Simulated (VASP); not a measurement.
These are modified Becke-Johnson potential (mBJ) with spin-orbit coupling, VASP's PBE PAW potentials (set 64) (plane waves; VASP 6.6.1) values and carry that method's errors.

VASP input:

### INCAR
```
LASPH  =  T   # aspherical one-centre terms
ENCUT  =  350
ISMEAR  =  0
GGA_COMPAT  =  F
NELM  =  200   # most electronic steps
SYSTEM  =  InSb
METAGGA  =  MBJ
LREAL  =  F   # projection in real space or not
LSORBIT  =  T
PREC  =  Accurate
LMAXMIX  =  4   # l cut-off of mixed one-centre charges
MAGMOM  =  0 0 0 0 0 0
LCHARG  =  F
LMIXTAU  =  T
ISIF  =  0
ALGO  =  Normal   # blocked Davidson
LWAVE  =  F
EDIFF  =  1E-6   # SCF stop (eV)
SIGMA  =  0.05   # width (eV)
```

KPOINTS_OPT:
```
k-points along high-symmetry lines
11
Line-mode
Reciprocal
  0.000000   0.000000   0.000000 ! GAMMA
 -0.500000  -0.500000   0.000000 ! X

 -0.500000  -0.500000   0.000000 ! X
 -0.375000  -0.375000   0.250000 ! U

 -0.375000   0.000000   0.375000 ! K
  0.000000   0.000000   0.000000 ! GAMMA

  0.000000   0.000000   0.000000 ! GAMMA
  0.000000   0.000000   0.500000 ! L

  0.000000   0.000000   0.500000 ! L
 -0.500000  -0.250000   0.250000 ! W

 -0.500000  -0.250000   0.250000 ! W
 -0.500000  -0.500000   0.000000 ! X
```

File KPOINTS:
```
Automatic
0
G
  6 6 6
```

### POSCAR
```
InSb
4.6840730
  0.0000000000   0.7071067184   0.7071067184
  0.7071067184   0.0000000000   0.7071067184
  0.7071067184   0.7071067184   0.0000000000
In Sb
1 1
Cartesian
  0.0000000000   0.0000000000   0.0000000000
  0.3535533592   0.3535533592   0.3535533592
```

POTCAR, in this order: In_d Sb (PBE.64 set). Program: vasp_ncl. Read from the step before: WAVECAR.

The run wrote:

File OSZICAR:
```
       N       E                     dE             d eps       ncg     rms          rms(c)
DAV:   1     0.589015956909E+03    0.58902E+03   -0.56408E-01  1532   0.898E+00    0.136E+00
DAV:   2     0.588969979257E+03   -0.45978E-01   -0.87432E-01  1148   0.110E+01    0.165E+00
DAV:   3     0.589012044723E+03    0.42065E-01   -0.22265E-02  1292   0.148E+00    0.165E+00
DAV:   4     0.589067115347E+03    0.55071E-01   -0.22394E-02  1148   0.940E-01    0.126E+00
DAV:   5     0.589344654862E+03    0.27754E+00   -0.91359E-02  1144   0.321E+00    0.497E-01
DAV:   6     0.589383461707E+03    0.38807E-01   -0.56702E-02  1144   0.152E+00    0.430E-01
DAV:   7     0.589383796404E+03    0.33470E-03   -0.60428E-03  1148   0.492E-01    0.303E-01
DAV:   8     0.589416109826E+03    0.32313E-01   -0.32606E-03  1144   0.427E-01    0.684E-02
DAV:   9     0.589430207961E+03    0.14098E-01   -0.32724E-03  1168   0.328E-01    0.228E-02
DAV:  10     0.589429005045E+03   -0.12029E-02   -0.10490E-04  1366   0.117E-01    0.325E-02
DAV:  11     0.589428591533E+03   -0.41351E-03   -0.57482E-05  1148   0.493E-02    0.177E-02
DAV:  12     0.589436093507E+03    0.75020E-02   -0.47912E-05  1146   0.782E-02    0.380E-02
DAV:  13     0.589437049951E+03    0.95644E-03   -0.11953E-04  1148   0.102E-01    0.804E-02
DAV:  14     0.589437048622E+03   -0.13295E-05   -0.50569E-05  1152   0.552E-02    0.672E-02
DAV:  15     0.589437066360E+03    0.17738E-04   -0.13668E-06  1294   0.123E-02    0.667E-02
DAV:  16     0.589437421928E+03    0.35557E-03   -0.19258E-07   612   0.406E-03    0.659E-02
DAV:  17     0.589435598691E+03   -0.18232E-02   -0.27435E-06   968   0.108E-02    0.416E-02
DAV:  18     0.589430605519E+03   -0.49932E-02   -0.39422E-06   976   0.158E-02    0.402E-02
DAV:  19     0.589429304545E+03   -0.13010E-02   -0.10152E-06  1028   0.933E-03    0.453E-02
DAV:  20     0.589429754094E+03    0.44955E-03   -0.51271E-07   776   0.541E-03    0.328E-02
DAV:  21     0.589430148314E+03    0.39422E-03   -0.39708E-07   798   0.504E-03    0.235E-02
DAV:  22     0.589430675824E+03    0.52751E-03   -0.22289E-07   592   0.410E-03    0.151E-02
DAV:  23     0.589430763750E+03    0.87926E-04   -0.10644E-07   580   0.226E-03    0.141E-02
DAV:  24     0.589431016928E+03    0.25318E-03   -0.69975E-08   572   0.190E-03    0.971E-03
DAV:  25     0.589431387859E+03    0.37093E-03   -0.13346E-07   584   0.301E-03    0.408E-03
DAV:  26     0.589431491966E+03    0.10411E-03   -0.25553E-08   572   0.154E-03    0.192E-03
DAV:  27     0.589431563764E+03    0.71798E-04   -0.11740E-08   572   0.963E-04    0.849E-04
DAV:  28     0.589431580036E+03    0.16272E-04   -0.60626E-09   572   0.848E-04    0.782E-04
DAV:  29     0.589431600406E+03    0.20370E-04   -0.13143E-08   572   0.111E-03    0.822E-04
DAV:  30     0.589431565392E+03   -0.35014E-04   -0.27300E-09   572   0.558E-04    0.438E-04
DAV:  31     0.589431549670E+03   -0.15722E-04   -0.94463E-10   572   0.303E-04    0.357E-04
DAV:  32     0.589431528956E+03   -0.20714E-04   -0.42418E-10   572   0.246E-04    0.189E-04
DAV:  33     0.589431512773E+03   -0.16183E-04   -0.23092E-10   572   0.169E-04    0.133E-04
DAV:  34     0.589431492861E+03   -0.19913E-04   -0.17067E-10   572   0.151E-04    0.501E-05
DAV:  35     0.589431489704E+03   -0.31569E-05   -0.70309E-11   572   0.946E-05    0.248E-05
DAV:  36     0.589431485725E+03   -0.39787E-05   -0.37697E-11   572   0.928E-05    0.247E-05
DAV:  37     0.589431486971E+03    0.12454E-05   -0.22079E-11   572   0.522E-05    0.313E-05
DAV:  38     0.589431487319E+03    0.34778E-06   -0.12926E-11   572   0.501E-05
   1 F= 0.58943149E+03 E0= 0.58943162E+03  d E =-.264950E-03  mag=    -0.0000    -0.0000    -0.0000
       N       E                     dE             ncg
       N       E                     dE             ncg
       N       E                     dE             ncg
```

OUTCAR:
```
------------------------ aborting loop because EDIFF is reached ----------------------------------------
  volume of cell :       72.67
      direct lattice vectors                 reciprocal lattice vectors
     0.000000000  3.312139488  3.312139488    -0.150959826  0.150959826  0.150959826
     3.312139488  0.000000000  3.312139488     0.150959826 -0.150959826  0.150959826
     3.312139488  3.312139488  0.000000000     0.150959826  0.150959826 -0.150959826
  FREE ENERGIE OF THE ION-ELECTRON SYSTEM (eV)
  ---------------------------------------------------
  free  energy   TOTEN  =       589.4314873185 eV

  energy  without entropy=      589.4317522682  energy(sigma->0) =      589.43161979

     CMBJ =    1.0000

     CMBJA=   -0.0120

     CMBJB=    1.0230

     CMBJE=    0.5000

    CMBJ =    1.2062

 Ion:    1  E_soc:     -0.0680393

 Ion:    2  E_soc:     -0.1273077
```
(Selected blocks of OUTCAR.)

**OUTCAR**
```
 val. band max:        4.5905031037   @ k =   0.0000   0.0000   0.0000

 cond. band min:       5.3271518410   @ k =   0.5000   0.0000   0.0000


 Fermi energy:         4.5906735523

 k-point     1 :       0.0000    0.0000    0.0000
  band No.  band energies     occupation
      1     -11.0603      1.00000
      2     -11.0603      1.00000
      3     -11.0603      1.00000
      4     -11.0603      1.00000
      5     -10.2363      1.00000
      6     -10.2363      1.00000
      7     -10.1776      1.00000
      8     -10.1776      1.00000
      9     -10.1776      1.00000
     10     -10.1776      1.00000
     11      -5.7207      1.00000
     12      -5.7207      1.00000
     13       3.9124      1.00000
     14       3.9124      1.00000
     15       4.4965      0.99614
     16       4.4965      0.99614
     17       4.5905      0.50193
     18       4.5905      0.50193
     19       4.5905      0.50192
     20       4.5905      0.50192
     21       7.4017      0.00000
     22       7.4017      0.00000
     23       7.7714      0.00000
     24       7.7714      0.00000
     25       7.7714      0.00000
     26       7.7714      0.00000

 k-point     2 :       0.1667    0.0000    0.0000
  band No.  band energies     occupation
      1     -11.0615      1.00000
      2     -11.0610      1.00000
      3     -11.0610      1.00000
      4     -11.0579      1.00000
      5     -10.2359      1.00000
      6     -10.2359      1.00000
      7     -10.1813      1.00000
      8     -10.1813      1.00000
      9     -10.1770      1.00000
     10     -10.1726      1.00000
     11      -5.5011      1.00000
     12      -5.5011      1.00000
     13       2.1826      1.00000
     14       2.1826      1.00000
     15       3.8723      1.00000
     16       3.8723      1.00000
     17       4.3072      1.00000
     18       4.3132      1.00000
     19       5.6378      0.00000
     20       5.6378      0.00000
     21       7.9232      0.00000
     22       7.9232      0.00000
...
```

mBJ is a potential without an energy functional, so only the levels count. The gap here is zero: the fourfold level at Γ (4.5905 eV) is half filled, so the printed "val. band max" and "cond. band min" don't bound a real gap. Measured InSb is a semiconductor with a small gap; this run is at the expanded PBE volume.

The compound is InSb in the zinc blende structure. It was relaxed first, which changed the volume by +7 %. The cell's shape comes from a PBE relaxation.
